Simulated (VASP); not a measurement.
# Ca33S32 (a cell with a defect) in VASP: single point with PBEsol

Aim: the single point of Ca33S32 (a cell with a defect) with PBEsol.

All numbers are computed with VASP 6.6.1; they aren't measurements. Logs are shortened: lines on timing, memory, paths and dates and some standing lists are left out, and cuts for length are marked.

### Step 1. The cell of the first run

The cell holds a defect, 65 atoms: a = 11.266 Å, b = 11.266 Å, c = 11.266 Å, α = 90.00°, β = 90.00°, γ = 90.00°.

### Step 2. Single point, PBEsol, collinear spin

INCAR reads:

```
SYSTEM = Ca33S32
ALGO     = Normal         ! electronic algorithm
EDIFF    = 1E-6           ! SCF threshold, eV
ENCUT    = 400            ! plane-wave cutoff, eV
GGA      = PS             ! functional
GGA_COMPAT= .False.      
ISIF     = 2              ! what is computed and relaxed
ISMEAR   = -1             ! smearing method
ISPIN    = 2              ! spin polarisation
ISYM     = -1           
KPAR     = 1            
LASPH    = .True.         ! aspherical terms in the spheres
LCHARG   = .True.         ! write CHGCAR
LELF     = .True.         ! ELF
LORBIT   = 11             ! projections on sites
LREAL    = Auto         
LVHAR    = .True.       
LWAVE    = .False.        ! write WAVECAR
MAGMOM   = 0 0 0 0.154 0 0 0 0 0 0 0 0 0 0.154 0 0 0 0 0 0 0 0 0.154 0.154 0.154 0.154 0 0 0 0 0 0 0 0 0 0 0 0 0 0.154 0 0.154 0 0 0 0 0 0 0 0 0.154 0.154 0 0 0 0 0 0 0 0 0.154 0.154 0 0 0.154 ! initial moments
NBANDS   = 303            ! bands
NELM     = 200            ! most SCF steps
PREC     = Accurate       ! precision mode
SIGMA    = 0.05           ! smearing width, eV
```

KPOINTS reads:

```
explicit points
1
Reciprocal
  0.25000000   0.25000000   0.25000000 1
```

POSCAR reads:

```
Ca33S32
1.0
   11.2664380000      0.0000000000      0.0000000000
    0.0000000000     11.2664380000      0.0000000000
    0.0000000000      0.0000000000     11.2664380000
S Ca
32 33
Direct
    0.2505240000      0.0008970000      0.9975130000
    0.2491010000      0.9950480000      0.4972520000
    0.2490730000      0.5012630000      0.0030580000
    0.2466320000      0.5039720000      0.4947800000
    0.7500110000      0.0001490000      0.9981320000
    0.7495380000      0.0006890000      0.4986100000
    0.7494270000      0.4995680000      0.9973910000
    0.7551850000      0.5011580000      0.4970810000
    0.0013570000      0.2501620000      0.9974980000
    0.9954350000      0.2486820000      0.4972410000
    0.0006610000      0.7496420000      0.9981920000
    0.0011050000      0.7491410000      0.4986720000
    0.5017290000      0.2486790000      0.0030710000
    0.5043510000      0.2461920000      0.4947620000
    0.5000800000      0.7490500000      0.9974660000
    0.5015670000      0.7547570000      0.4971640000
    0.0003730000      0.0000550000      0.2486610000
    0.0007920000      0.0003300000      0.7484150000
    0.0010230000      0.4995210000      0.2492220000
    0.9951960000      0.5006280000      0.7497700000
    0.4998390000      0.0006840000      0.2491840000
    0.5011070000      0.9947620000      0.7497270000
    0.5014080000      0.5010810000      0.2434200000
    0.5041190000      0.5036930000      0.7520910000
    0.2491580000      0.2486960000      0.2431260000
    0.2466310000      0.2462190000      0.7509660000
    0.2508910000      0.7490890000      0.2487970000
    0.2494610000      0.7547670000      0.7490110000
    0.7495640000      0.2504590000      0.2488410000
    0.7551290000      0.2491670000      0.7490500000
    0.7502340000      0.7497940000      0.2480000000
    0.7497360000      0.7494320000      0.7474050000
    0.0002180000      0.9998410000      0.9985560000
    0.9972890000      0.9968890000      0.4983410000
    0.9972910000      0.5000270000      0.0013250000
    0.9993400000      0.5002960000      0.4981350000
    0.5003920000      0.9969100000      0.0013010000
    0.5007000000      0.9989040000      0.4980960000
    0.5004730000      0.5000830000      0.9991620000
    0.5211590000      0.5207600000      0.4771740000
    0.2502050000      0.2497470000      0.9988810000
    0.2291910000      0.2288220000      0.4774810000
    0.2501510000      0.7531100000      0.0011760000
    0.2499050000      0.7509890000      0.4979480000
    0.7535460000      0.2496680000      0.0012040000
    0.7513830000      0.2494980000      0.4980010000
    0.7505620000      0.7500750000      0.9982130000
    0.7533460000      0.7529460000      0.4980160000
    0.2500860000      0.9967820000      0.2453140000
    0.2497640000      0.9988460000      0.7486600000
    0.2500670000      0.5000470000      0.2475310000
    0.2291810000      0.5206900000      0.7688860000
    0.7504890000      0.9998860000      0.2482510000
    0.7531590000      0.9971020000      0.7483640000
    0.7535100000      0.5001230000      0.2451820000
    0.7512760000      0.5003980000      0.7484040000
    0.9972260000      0.2497620000      0.2452810000
    0.9992310000      0.2493080000      0.7486360000
    0.0003310000      0.7501520000      0.2482830000
    0.9974360000      0.7526950000      0.7484020000
    0.5005260000      0.2497120000      0.2475230000
    0.5210610000      0.2287380000      0.7688960000
    0.5005740000      0.7531450000      0.2452440000
    0.5007110000      0.7508420000      0.7484560000
    0.3756050000      0.3751730000      0.6230830000
```

Potentials or basis: VASP PAW PBE potentials, release 64 (S, Ca_sv).

Run with:

```
> cat potpaw_PBE.64/S/POTCAR potpaw_PBE.64/Ca_sv/POTCAR > POTCAR
> mpirun -np 4 vasp_std > vasp.out
```

OUTCAR:

```text
SYSTEM = Ca33S32
   EDIFF = 1E-6
   ENCUT = 400
   GGA = PS
   ISIF = 2
   ISMEAR = -1
   ISPIN = 2
   ISYM = -1
   LASPH = .True.
   LORBIT = 11
   LREAL = Auto
   NELM = 200
   PREC = Accurate

 ion  position               nearest neighbor table
   1  0.251  0.001  0.998-  43 2.79  49 2.79  41 2.80  50 2.80  37 2.82  33 2.82
   2  0.249  0.995  0.497-  42 2.65  44 2.75  50 2.83  38 2.83  34 2.84  49 2.84
   3  0.249  0.501  0.003-  52 2.66  51 2.75  39 2.83  41 2.83  35 2.84  43 2.84
   4  0.247  0.504  0.495-  65 2.51  44 2.78  51 2.79  36 2.79
   5  0.750  0.000  0.998-  45 2.81  37 2.81  54 2.81  47 2.82  53 2.82  33 2.82
   6  0.750  0.001  0.499-  48 2.79  34 2.79  46 2.80  38 2.80  54 2.81  53 2.82
   7  0.749  0.500  0.997-  55 2.79  35 2.79  39 2.80  56 2.81  45 2.82  47 2.82
   8  0.755  0.501  0.497-  40 2.66  36 2.75  56 2.83  46 2.84  48 2.84  55 2.84
   9  0.001  0.250  0.997-  57 2.79  45 2.79  41 2.80  58 2.80  35 2.82  33 2.82
  10  0.995  0.249  0.497-  42 2.65  46 2.75  58 2.83  36 2.84  34 2.84  57 2.84
  11  0.001  0.750  0.998-  43 2.81  35 2.81  60 2.81  59 2.82  47 2.82  33 2.82
  12  0.001  0.749  0.499-  34 2.79  48 2.79  44 2.80  36 2.80  60 2.81  59 2.82
  13  0.502  0.249  0.003-  62 2.66  61 2.75  39 2.83  41 2.83  37 2.84  45 2.84
  14  0.504  0.246  0.495-  65 2.51  46 2.78  61 2.79  38 2.79
  15  0.500  0.749  0.997-  63 2.79  37 2.79  39 2.81  64 2.81  43 2.82  47 2.82
  16  0.502  0.755  0.497-  40 2.66  38 2.75  64 2.83  44 2.84  48 2.84  63 2.84
  17  0.000  0.000  0.249-  34 2.81  57 2.81  49 2.81  53 2.82  59 2.82  33 2.82
[... 32 lines left out ...]
  50  0.250  0.999  0.749-  28 2.75  26 2.79   1 2.80  18 2.81  22 2.83   2 2.83
  51  0.250  0.500  0.248-   3 2.75   4 2.79  27 2.81  19 2.81  23 2.83  25 2.83
  52  0.229  0.521  0.769-  20 2.65  28 2.66   3 2.66  65 2.85
  53  0.750  1.000  0.248-  17 2.82  31 2.82   5 2.82   6 2.82  29 2.82  21 2.82
  54  0.753  0.997  0.748-  18 2.79  32 2.79   6 2.81   5 2.81  22 2.84  30 2.84
  55  0.754  0.500  0.245-  19 2.79   7 2.79  31 2.81  29 2.81   8 2.84  23 2.84
  56  0.751  0.500  0.748-  20 2.75  24 2.79   7 2.81  32 2.81  30 2.83   8 2.83
  57  0.997  0.250  0.245-  29 2.79   9 2.79  17 2.81  19 2.81  25 2.84  10 2.84
  58  0.999  0.249  0.749-  30 2.75  26 2.79   9 2.80  18 2.81  20 2.83  10 2.83
  59  0.000  0.750  0.248-  17 2.82  11 2.82  31 2.82  12 2.82  27 2.82  19 2.82
  60  0.997  0.753  0.748-  18 2.79  32 2.79  12 2.81  11 2.81  28 2.84  20 2.84
  61  0.501  0.250  0.248-  13 2.75  14 2.79  21 2.81  29 2.81  23 2.83  25 2.83
  62  0.521  0.229  0.769-  22 2.65  30 2.66  13 2.66  65 2.85
  63  0.501  0.753  0.245-  21 2.79  15 2.79  31 2.81  27 2.81  16 2.84  23 2.84
  64  0.501  0.751  0.748-  22 2.75  24 2.79  15 2.81  32 2.81  28 2.83  16 2.83
  65  0.376  0.375  0.623-  26 2.51  24 2.51  14 2.51   4 2.51  40 2.84  62 2.85  52 2.85  42 2.85

IMPORTANT INFORMATION: All symmetrisations will be switched off!
NOSYMM: (Re-)initialisation of all symmetry stuff for point group C_1.

----------------------------------------------------------------------------------------

                                     Primitive cell

  volume of cell :    1430.0786

  direct lattice vectors                    reciprocal lattice vectors
[... 230 lines left out ...]
      1     -36.2190      1.00000
      2     -36.1681      1.00000
      3     -36.1669      1.00000
      4     -36.1657      1.00000
      5     -35.9717      1.00000
      6     -35.7882      1.00000
[... 265 lines left out ...]
    272       6.7158      0.00000
    273       6.7168      0.00000
 Fermi energy:         5.5185437859

 spin component 2

 k-point     1 :       0.2500    0.2500    0.2500
  band No.  band energies     occupation
      1     -36.2190      1.00000
      2     -36.1681      1.00000
      3     -36.1668      1.00000
      4     -36.1657      1.00000
      5     -35.9716      1.00000
      6     -35.7882      1.00000
[... 265 lines left out ...]
    272       6.7159      0.00000
    273       6.7170      0.00000
 [bands above 273 left out]

------------------------ aborting loop because EDIFF is reached ----------------------------------------

  FORCE on cell =-STRESS in cart. coord.  units (eV):
  Direction    XX          YY          ZZ          XY          YZ          ZX
  --------------------------------------------------------------------------------------
  -------------------------------------------------------------------------------------
  Total       12.9478518     12.9569975     12.7043351     -0.2220289     -0.2680033     -0.2661203
  in kB       14.5060245     14.5162709     14.2332025     -0.2487484     -0.3002554     -0.2981458
  external PRESSURE =      14.4184993 kB  Pullay stress =       0.0000000 kB

 VOLUME and BASIS-vectors are now :
 -----------------------------------------------------------------------------
  energy-cutoff  :      400.00
  volume of cell :     1430.08
      direct lattice vectors                 reciprocal lattice vectors
    11.266438000  0.000000000  0.000000000     0.088759198  0.000000000  0.000000000
     0.000000000 11.266438000  0.000000000     0.000000000  0.088759198  0.000000000
     0.000000000  0.000000000 11.266438000     0.000000000  0.000000000  0.088759198

 POSITION                                       TOTAL-FORCE (eV/Angst)
 -----------------------------------------------------------------------------------
      2.82251      0.01011     11.23842         0.004929      0.000473     -0.007892
      2.80648     11.21065      5.60226         0.005301     -0.003138     -0.000342
      2.80617      5.64745      0.03445         0.015462     -0.014884     -0.002588
      2.77866      5.67797      5.57441         0.007199     -0.019004      0.011464
      8.44995      0.00168     11.24539         0.006244     -0.003571     -0.002365
      8.44462      0.00776      5.61756        -0.007302      0.006632      0.001406
[... 57 lines left out ...]
      5.64123      8.45931      8.43243         0.002183      0.013185      0.005102
      4.23173      4.22686      7.01993        -0.000636      0.000923     -0.011597
 -----------------------------------------------------------------------------------
    total drift:                               -0.004158      0.000806      0.019326

  FREE ENERGIE OF THE ION-ELECTRON SYSTEM (eV)
  ---------------------------------------------------
  free  energy   TOTEN  =      -347.2408919692 eV

  energy  without entropy=     -347.0660916256  energy(sigma->0) =     -347.15349180

 total charge

# of ion       s       p       d       tot
------------------------------------------
    1        1.309   2.459   0.000   3.769
    2        1.310   2.466   0.000   3.776
    3        1.310   2.465   0.000   3.776
    4        1.313   2.456   0.000   3.769
    5        1.309   2.455   0.000   3.765
    6        1.309   2.459   0.000   3.769
[... 57 lines left out ...]
   64        2.034   5.857   0.275   8.167
   65        2.081   5.875   0.537   8.493
--------------------------------------------------
tot        109.136 272.037   9.428 390.601

 magnetization (x)

# of ion       s       p       d       tot
------------------------------------------
    1       -0.000  -0.000   0.000  -0.000
    2       -0.000  -0.000   0.000  -0.000
    3       -0.000  -0.000   0.000  -0.000
    4       -0.000  -0.000   0.000  -0.000
    5       -0.000  -0.000   0.000  -0.000
    6       -0.000  -0.000   0.000  -0.000
[... 57 lines left out ...]
   64        0.000  -0.000   0.000   0.000
   65        0.000   0.000   0.000   0.000
--------------------------------------------------
tot          0.000  -0.000   0.001   0.000
```

It took 18 min on 4 MPI ranks of AMD EPYC, shared host; peak memory 0.57 GiB.

What came out:

```
Free energy                                           : -347.2409 eV
Pressure                                              : 1.4 GPa
Largest force                                         : 0.028 eV/Å
Band gap on the k mesh                                : zero (filled and empty bands touch)
Net moment                                            : 0.00 μB per cell
Valence electrons inside the program's atomic spheres : S 3.77, 3.78 (each value once); Ca 8.16, 8.17, 8.22, 8.15, 8.49 (each value once)
```

Forces in eV/Å, atoms in the order of the input:
```
S    0.005  0.000 -0.008
S    0.005 -0.003  0.000
S    0.015 -0.015 -0.003
S    0.007 -0.019  0.011
S    0.006 -0.004 -0.002
S   -0.007  0.007  0.001
S    0.003 -0.001 -0.003
S   -0.001 -0.008  0.008
S   -0.002  0.003 -0.008
S   -0.003  0.006  0.001
S   -0.008  0.004 -0.005
S    0.006 -0.007 -0.001
S   -0.017  0.015 -0.003
S   -0.017  0.008  0.011
S   -0.005  0.001 -0.005
S   -0.009  0.000  0.005
S    0.004  0.002 -0.001
S    0.009  0.013 -0.014
S    0.010  0.007 -0.002
S    0.006  0.010 -0.022
S    0.010  0.007  0.000
S    0.006  0.007 -0.020
S   -0.003 -0.006 -0.013
S   -0.016 -0.015 -0.015
S    0.003  0.006  0.019
S    0.005  0.005  0.025
S   -0.011 -0.005  0.019
S   -0.002 -0.007  0.013
S   -0.009 -0.010  0.017
S   -0.005 -0.007  0.011
S    0.001  0.002  0.018
S   -0.008 -0.013  0.021
Ca  -0.007 -0.008  0.010
Ca  -0.006 -0.006 -0.004
Ca   0.001  0.002  0.009
Ca  -0.014 -0.005 -0.001
Ca   0.004 -0.001  0.010
Ca  -0.005 -0.013 -0.001
Ca   0.007  0.006  0.022
Ca   0.012  0.011 -0.007
Ca  -0.005 -0.004  0.015
Ca   0.007  0.005 -0.014
Ca  -0.002 -0.004 -0.001
Ca   0.007  0.016 -0.012
Ca  -0.004 -0.001 -0.002
Ca   0.016  0.007 -0.014
Ca   0.002  0.004  0.001
Ca   0.004  0.004 -0.018
Ca  -0.003  0.003 -0.005
Ca   0.002 -0.011 -0.002
Ca  -0.003  0.007 -0.027
Ca  -0.005  0.006  0.008
Ca   0.000 -0.002 -0.008
Ca   0.004 -0.004  0.008
Ca  -0.008  0.004  0.001
Ca   0.012  0.000  0.005
Ca   0.002 -0.005 -0.004
Ca  -0.010  0.003  0.000
Ca  -0.004 -0.001 -0.008
Ca  -0.002  0.006  0.007
Ca   0.005 -0.005 -0.026
Ca   0.007 -0.004  0.008
Ca   0.003 -0.008 -0.001
Ca   0.002  0.013  0.005
Ca  -0.001  0.001 -0.012
```

Caveat: the PAW data sets were made with another functional, which shifts forces and pressure a little.
